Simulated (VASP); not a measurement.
Computed with PBEsol GGA, VASP's PBE PAW potentials (set 64) (plane waves; VASP 6.6.1).

A VASP calculation is set up with these files.

### INCAR
```
DIPOL=0.123 0.137 0.151
LREAL=.False.   # projection in real space or not
LMAXMIX=4   # l cut-off of mixed one-centre charges
LASPH=.True.
LCHARG=.False.
NELM=100   # most electronic steps
ALGO=Normal   # blocked Davidson
SIGMA=0.01   # width (eV)
GGA=PS   # PBEsol
PREC=Accurate
LCALCPOL=.True.
ENCUT=400   # plane-wave cut-off (eV)
ISMEAR=0
SYSTEM=CdSe
ISIF=2
EDIFF=1E-7   # SCF stop (eV)
LWAVE=.False.
```

### POSCAR
```
CdSe
1
    4.3010124472     0.0000000000     0.0000000000
   -2.1505062236     3.7247857049     0.0000000000
    0.0000000000     0.0000000000     7.0143260974
Cd Se
2 2
Direct
  0.6666670000   0.3333330000   0.4906420507
  0.3333330000   0.6666670000   0.9906420507
  0.6666670000   0.3333330000   0.8852179493
  0.3333330000   0.6666670000   0.3852179493
```

KPOINTS:
```
kpoints
0
Gamma
 7 7 4
```

POTCAR, in this order: Cd Se (PBE.64 set). Program: vasp_std.

The run wrote:

OUTCAR:
```
 ion  position               nearest neighbor table
   1  0.667  0.333  0.491-   4 2.59   4 2.59   4 2.59   3 2.77
   2  0.333  0.667  0.991-   3 2.59   3 2.59   3 2.59   4 2.77
   3  0.667  0.333  0.885-   2 2.59   2 2.59   2 2.59   1 2.77
   4  0.333  0.667  0.385-   1 2.59   1 2.59   1 2.59   2 2.77
  LATTYP: Found a hexagonal cell.
 ALAT       =     4.3010124472
 C/A-ratio  =     1.6308546380
 Subroutine PRICEL returns:
 Original cell was already a primitive cell.
 Subroutine GETGRP returns: Found 12 space group operations
The static configuration has the point symmetry C_3v.
 The point group associated with its full space group is C_6v.
The dynamic configuration has the point symmetry C_3v.
 Subroutine INISYM returns: Found 12 space group operations
 Subroutine IBZKPT returns following result:
 Found     24 irreducible k-points:

 Following reciprocal coordinates:
            Coordinates               Weight
  0.000000  0.000000  0.000000      1.000000
  0.142857  0.000000  0.000000      6.000000
  0.285714  0.000000  0.000000      6.000000
  0.428571  0.000000  0.000000      6.000000
  0.142857  0.142857  0.000000      6.000000
  0.285714  0.142857  0.000000     12.000000
  0.428571  0.142857  0.000000      6.000000
  0.285714  0.285714  0.000000      6.000000
  0.000000  0.000000  0.250000      2.000000
  0.142857  0.000000  0.250000     12.000000
  0.285714  0.000000  0.250000     12.000000
  0.428571  0.000000  0.250000     12.000000
  0.142857  0.142857  0.250000     12.000000
  0.285714  0.142857  0.250000     24.000000
  0.428571  0.142857  0.250000     12.000000
  0.285714  0.285714  0.250000     12.000000
  0.000000  0.000000  0.500000      1.000000
  0.142857  0.000000  0.500000      6.000000
  0.285714  0.000000  0.500000      6.000000
  0.428571  0.000000  0.500000      6.000000
  0.142857  0.142857  0.500000      6.000000
  0.285714  0.142857  0.500000     12.000000
  0.428571  0.142857  0.500000      6.000000
  0.285714  0.285714  0.500000      6.000000
 Subroutine IBZKPT_HF returns following result:
   k-points           NKPTS =     24   k-points in BZ     NKDIM =     24   number of bands    NBANDS=     22
   number of dos      NEDOS =    301   number of ions     NIONS =      4
   total plane-waves  NPLWV =  37632
   dimension x,y,z NGX =    28 NGY =   28 NGZ =   48
   dimension x,y,z NGXF=    56 NGYF=   56 NGZF=   96
   ions per type =               2   2
   PREC   = accura    normal or accurate (medium, high low for compatibility)
   ISTART =      0    job   : 0-new  1-cont  2-samecut
   ICHARG =      2    charge: 1-file 2-atom 10-const
   ISPIN  =      1    spin polarized calculation?
   LNONCOLLINEAR =      F non collinear calculations
   LSORBIT =      F    spin-orbit coupling
   INIWAV =      1    electr: 0-lowe 1-rand  2-diag
   ENCUT  =  400.0 eV  29.40 Ry    5.42 a.u.   7.01  7.01 11.44*2*pi/ulx,y,z
   NELM   =    100;   NELMIN=  2; NELMDL= -5     # of ELM steps
   EDIFF  = 0.1E-06   stopping-criterion for ELM
   LREAL  =      F    real-space projection
   NLSPLINE    = F    spline interpolate recip. space projectors
   LMAXMIX     =    4 max onsite mixed and CHGCAR
   VOSKOWN=      0    Vosko Wilk Nusair interpolation
   EDIFFG = 0.1E-05   stopping-criterion for IOM
   NSW    =      0    number of steps for IOM
   NBLOCK =      1;   KBLOCK =      1    inner block; outer block
   IBRION =     -1    ionic relax: 0-MD 1-quasi-New 2-CG
   NFREE  =      0    steps in history (QN), initial steepest desc. (CG)
   ISIF   =      2    stress and relaxation
   ISYM   =      2    0-nonsym 1-usesym 2-fastsym
   TEIN   =    0.0    initial temperature
   TEBEG  =    0.0;   TEEND  =   0.0 temperature during run
   SMASS  =  -3.00    Nose mass-parameter (am)
...
```

OSZICAR:
```
       N       E                     dE             d eps       ncg     rms          rms(c)
DAV:   1     0.211706609275E+03    0.21171E+03   -0.15061E+04  1056   0.120E+03
DAV:   2    -0.198389700253E+01   -0.21369E+03   -0.20876E+03  1200   0.321E+02
DAV:   3    -0.129627596403E+02   -0.10979E+02   -0.10946E+02  1260   0.741E+01
DAV:   4    -0.130484731877E+02   -0.85714E-01   -0.85694E-01  1158   0.634E+00
DAV:   5    -0.130492105217E+02   -0.73733E-03   -0.73729E-03  1272   0.540E-01    0.904E+00
DAV:   6    -0.123195325445E+02    0.72968E+00   -0.17440E+00  1364   0.144E+01    0.704E+00
DAV:   7    -0.122826520763E+02    0.36880E-01   -0.58618E-01  1158   0.441E+00    0.283E+00
DAV:   8    -0.122778393537E+02    0.48127E-02   -0.74775E-02  1128   0.315E+00    0.398E-01
DAV:   9    -0.122771781313E+02    0.66122E-03   -0.10646E-02  1200   0.137E+00    0.134E-01
DAV:  10    -0.122771778156E+02    0.31570E-06   -0.91416E-04  1200   0.373E-01    0.650E-02
DAV:  11    -0.122772490865E+02   -0.71271E-04   -0.19878E-04  1152   0.108E-01    0.198E-02
DAV:  12    -0.122772361256E+02    0.12961E-04   -0.89329E-05  1304   0.104E-01    0.832E-03
DAV:  13    -0.122772382331E+02   -0.21076E-05   -0.10399E-05  1128   0.244E-02    0.554E-03
DAV:  14    -0.122772380419E+02    0.19118E-06   -0.10811E-06  1284   0.680E-03    0.229E-03
DAV:  15    -0.122772382439E+02   -0.20193E-06   -0.12735E-07   762   0.289E-03    0.138E-03
DAV:  16    -0.122772381865E+02    0.57401E-07   -0.24252E-08   750   0.921E-04
   1 F= -.12277238E+02 E0= -.12277238E+02  d E =-.307591E-24
```

File OUTCAR:
```
------------------------ aborting loop because EDIFF is reached ----------------------------------------
  FORCE on cell =-STRESS in cart. coord.  units (eV):
  Direction    XX          YY          ZZ          XY          YZ          ZX
  --------------------------------------------------------------------------------------
  Total        1.0556002      1.0556000     -1.3252738      0.0000000     -0.0000000      0.0000000
  in kB       15.0505402     15.0505375    -18.8954936      0.0000000     -0.0000000      0.0000000
  external PRESSURE =       3.7351947 kB  Pullay stress =       0.0000000 kB
  volume of cell :      112.37
      direct lattice vectors                 reciprocal lattice vectors
     4.301012447  0.000000000  0.000000000     0.232503396  0.134235910  0.000000000
    -2.150506224  3.724785705  0.000000000     0.000000000  0.268471821  0.000000000
     0.000000000  0.000000000  7.014326097     0.000000000  0.000000000  0.142565371
 POSITION                                       TOTAL-FORCE (eV/Angst)
 -----------------------------------------------------------------------------------
      2.15051      1.24159      3.44152         0.000000     -0.000000      0.474290
     -0.00000      2.48319      6.94869        -0.000000      0.000000      0.474290
      2.15051      1.24159      6.20921         0.000000      0.000000     -0.474290
     -0.00000      2.48319      2.70204         0.000000     -0.000000     -0.474290
 -----------------------------------------------------------------------------------
    total drift:                               -0.001220      0.000704      0.000142
  FREE ENERGIE OF THE ION-ELECTRON SYSTEM (eV)
  ---------------------------------------------------
  free  energy   TOTEN  =       -12.2772381865 eV

  energy  without entropy=      -12.2772381865  energy(sigma->0) =      -12.27723819

            Ionic dipole moment: p[ion]=(    -8.43859   -18.37064    13.76228 ) |e| Angst

 Total electronic dipole moment: p[elc]=(    -0.00001    -0.00000    -6.95181 ) |e| Angst
```
(Selected blocks of OUTCAR.)

File OUTCAR:
```
 val. band max:        0.8064672175   @ k =   0.0000   0.0000   0.0000

 cond. band min:       1.4152038761   @ k =   0.0000   0.0000   0.0000


 Fermi energy:         0.8742797357

 k-point     1 :       0.0000    0.0000    0.0000
  band No.  band energies     occupation
      1     -11.8300      2.00000
      2     -11.4663      2.00000
      3      -7.1410      2.00000
      4      -7.1410      2.00000
      5      -7.0960      2.00000
      6      -7.0960      2.00000
      7      -7.0016      2.00000
      8      -6.7478      2.00000
      9      -6.7478      2.00000
     10      -6.6808      2.00000
     11      -6.6808      2.00000
     12      -6.3873      2.00000
     13      -3.3545      2.00000
     14       0.1049      2.00000
     15       0.1049      2.00000
     16       0.7909      2.00000
     17       0.7910      2.00000
     18       0.8065      2.00000
     19       1.4152      0.00000
     20       2.7103      0.00000
     21       6.5972      0.00000
     22       6.5972      0.00000

 k-point     2 :       0.1429    0.0000    0.0000
  band No.  band energies     occupation
      1     -11.7645      2.00000
      2     -11.4328      2.00000
      3      -7.1105      2.00000
      4      -7.1028      2.00000
      5      -7.0605      2.00000
      6      -7.0602      2.00000
      7      -6.9735      2.00000
      8      -6.7597      2.00000
      9      -6.7506      2.00000
     10      -6.7043      2.00000
     11      -6.6776      2.00000
     12      -6.3564      2.00000
     13      -3.2280      2.00000
     14      -0.8169      2.00000
     15      -0.4551      2.00000
     16      -0.1662      2.00000
     17       0.6084      2.00000
     18       0.6922      2.00000
     19       2.5654      0.00000
     20       3.5746      0.00000
     21       6.0755      0.00000
     22       6.9749      0.00000

 k-point     3 :       0.2857    0.0000    0.0000
  band No.  band energies     occupation
      1     -11.6082      2.00000
...
```

The structure comes from a computed database's CdSe entry (P6_3mc); how it stands against other phases isn't given here. It was relaxed first.
